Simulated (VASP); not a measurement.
OSZICAR of a VASP run on Sn (diamond):

File OSZICAR:
```
       N       E                     dE             d eps       ncg     rms          rms(c)
DAV:   1     0.205619386792E+03    0.20562E+03   -0.15145E+04  1694   0.226E+03
DAV:   2     0.116758805391E+02   -0.19394E+03   -0.19156E+03  1694   0.436E+02
DAV:   3    -0.706161052793E+01   -0.18737E+02   -0.18617E+02  1894   0.145E+02
DAV:   4    -0.767216128371E+01   -0.61055E+00   -0.60894E+00  1932   0.281E+01
DAV:   5    -0.769573148158E+01   -0.23570E-01   -0.23569E-01  2272   0.516E+00    0.328E+00
DAV:   6    -0.765221874274E+01    0.43513E-01   -0.30435E-02  2038   0.242E+00    0.192E+00
DAV:   7    -0.763107135523E+01    0.21147E-01   -0.52759E-02  1852   0.258E+00    0.172E-01
DAV:   8    -0.763286984534E+01   -0.17985E-02   -0.53942E-03  1826   0.930E-01    0.606E-02
DAV:   9    -0.763328913803E+01   -0.41929E-03   -0.61023E-04  2034   0.165E-01    0.172E-02
DAV:  10    -0.763329936997E+01   -0.10232E-04   -0.33919E-05  2022   0.578E-02    0.601E-03
DAV:  11    -0.763330347183E+01   -0.41019E-05   -0.84911E-06  1776   0.188E-02    0.198E-03
DAV:  12    -0.763330368242E+01   -0.21059E-06   -0.20413E-07  1460   0.397E-03    0.604E-04
DAV:  13    -0.763330366628E+01    0.16144E-07   -0.45180E-08  1306   0.179E-03
   1 F= -.80121327E+01 E0= -.80122223E+01  d E =0.268849E-03
```

Task: Which electronic solver shows in the log?

Result: It is blocked Davidson (ALGO = Normal, or the opening steps of other solvers). The INCAR had ALGO = Normal.

Task: Can the final energy be trusted as converged?

Result: The calculation finished and met its thresholds. It stopped with EDIFF = 1E-7, NELM = 100 (PBE GGA with D3 dispersion (zero damping), plane waves, VASP's PBE PAW potentials (set 64)).

The compound is Sn in the diamond structure, grey tin, stable below 13 °C. This cell is one point of a volume scan, at 0.94 of the reference volume.
